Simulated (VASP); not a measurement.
Output of a VASP run:

**OSZICAR**
```
       N       E                     dE             d eps       ncg     rms          rms(c)
DAV:   1     0.429588860488E+02    0.42959E+02   -0.56454E+03   320   0.117E+03
DAV:   2    -0.399479898535E+01   -0.46954E+02   -0.45528E+02   406   0.201E+02
DAV:   3    -0.937772026277E+01   -0.53829E+01   -0.53664E+01   532   0.578E+01
DAV:   4    -0.966557819416E+01   -0.28786E+00   -0.28765E+00   498   0.136E+01
DAV:   5    -0.967092004824E+01   -0.53419E-02   -0.53412E-02   488   0.178E+00    0.371E+00
DAV:   6    -0.935146578973E+01    0.31945E+00   -0.72159E-01   342   0.384E+00    0.286E+00
DAV:   7    -0.933391691987E+01    0.17549E-01   -0.20327E-01   464   0.223E+00    0.188E+00
DAV:   8    -0.934174414878E+01   -0.78272E-02   -0.31864E-02   414   0.133E+00    0.618E-01
DAV:   9    -0.934083129918E+01    0.91285E-03   -0.34189E-03   432   0.325E-01    0.174E-01
DAV:  10    -0.934113846107E+01   -0.30716E-03   -0.64029E-04   360   0.182E-01    0.100E-01
DAV:  11    -0.934113597674E+01    0.24843E-05   -0.47059E-05   456   0.570E-02    0.312E-02
DAV:  12    -0.934113866493E+01   -0.26882E-05   -0.77103E-06   358   0.221E-02    0.115E-02
DAV:  13    -0.934113837902E+01    0.28590E-06   -0.34683E-07   290   0.712E-03
   1 F= -.93411384E+01 E0= -.93411384E+01  d E =-.934114E+01
       N       E                     dE             d eps       ncg     rms          rms(c)
DAV:   1    -0.934437352361E+01   -0.32349E-02   -0.44569E-02   326   0.157E+00    0.382E-01
DAV:   2    -0.934245588843E+01    0.19176E-02   -0.79334E-03   400   0.648E-01    0.165E-01
DAV:   3    -0.934214460018E+01    0.31129E-03   -0.10295E-03   364   0.204E-01    0.933E-02
DAV:   4    -0.934211406843E+01    0.30532E-04   -0.63801E-05   554   0.583E-02    0.420E-02
DAV:   5    -0.934210953670E+01    0.45317E-05   -0.17603E-05   606   0.334E-02    0.182E-02
DAV:   6    -0.934210946699E+01    0.69711E-07   -0.10805E-06   234   0.110E-02
   2 F= -.93421095E+01 E0= -.93421095E+01  d E =-.971088E-03
       N       E                     dE             d eps       ncg     rms          rms(c)
DAV:   1    -0.934292071848E+01   -0.81118E-03   -0.12604E-02   324   0.835E-01    0.204E-01
DAV:   2    -0.934238504210E+01    0.53568E-03   -0.22287E-03   402   0.346E-01    0.881E-02
DAV:   3    -0.934229767308E+01    0.87369E-04   -0.28756E-04   362   0.108E-01    0.495E-02
DAV:   4    -0.934228812770E+01    0.95454E-05   -0.18062E-05   536   0.311E-02    0.222E-02
DAV:   5    -0.934228637239E+01    0.17553E-05   -0.52458E-06   566   0.184E-02    0.969E-03
DAV:   6    -0.934228641901E+01   -0.46621E-07   -0.32556E-07   180   0.615E-03
   3 F= -.93422864E+01 E0= -.93422864E+01  d E =-.114804E-02
```

### OUTCAR
```
------------------------ aborting loop because EDIFF is reached ----------------------------------------
  FORCE on cell =-STRESS in cart. coord.  units (eV):
  Direction    XX          YY          ZZ          XY          YZ          ZX
  --------------------------------------------------------------------------------------
  Total        0.0118311      0.0118311      0.0118311      0.0000000     -0.0000000      0.0000000
  in kB        0.4141694      0.4141694      0.4141694      0.0000000     -0.0000000      0.0000000
  external PRESSURE =       0.4141694 kB  Pullay stress =       0.0000000 kB
  volume of cell :       45.77
      direct lattice vectors                 reciprocal lattice vectors
    -0.000000000  2.839069463  2.839069463    -0.176114042  0.176114042  0.176114042
     2.839069463  0.000000000  2.839069463     0.176114042 -0.176114042  0.176114042
     2.839069463  2.839069463  0.000000000     0.176114042  0.176114042 -0.176114042
 POSITION                                       TOTAL-FORCE (eV/Angst)
 -----------------------------------------------------------------------------------
      1.41953      1.41953      1.41953         0.000000     -0.000000      0.000000
      4.25860      4.25860      4.25860        -0.000000      0.000000     -0.000000
     -0.00000      0.00000      0.00000         0.000000      0.000000      0.000000
 -----------------------------------------------------------------------------------
    total drift:                                0.000000     -0.000000      0.000000
  FREE ENERGIE OF THE ION-ELECTRON SYSTEM (eV)
  ---------------------------------------------------
  free  energy   TOTEN  =        -9.3422864190 eV

  energy  without entropy=       -9.3422864190  energy(sigma->0) =       -9.34228642

 reached required accuracy - stopping structural energy minimisation
```
(Selected blocks of OUTCAR.)

POSCAR:
```
Li2S
1
    0.0000000000     2.8272200709     2.8272200709
    2.8272200709     0.0000000000     2.8272200709
    2.8272200709     2.8272200709     0.0000000000
Li S
2 1
Direct
  0.2500000000   0.2500000000   0.2500000000
  0.7500000000   0.7500000000   0.7500000000
  0.0000000000   0.0000000000   0.0000000000
```

Problem. Write an INCAR and KPOINTS that could have produced this output.

Solution. This is not unique; one that fits is the input of the run itself, rev-vdW-DF2, plane waves, VASP's PBE PAW potentials (set 64).

### INCAR
```
SYSTEM=Li2S
PREC=Accurate; ENCUT=520; LREAL=.False.
LASPH=.True.
EDIFF=1E-6; NELM=100; ALGO=Normal
ISMEAR=0; SIGMA=0.05
GGA=MK; LUSE_VDW=.True.; AGGAC=0.0
PARAM1=0.1234568; PARAM2=0.7114; ZAB_VDW=-1.8867
IBRION=2; NSW=60; ISIF=3
EDIFFG=-0.02
LWAVE=.False.; LCHARG=.False.
```

KPOINTS:
```
Regular mesh
0
Gamma
6 6 6
```

POTCAR, in this order: Li_sv S (PBE.64 set). Program: vasp_std.

The compound is Li2S in the antifluorite structure. This run relaxes it. Symmetry was kept, so distortions that lower it aren't found.
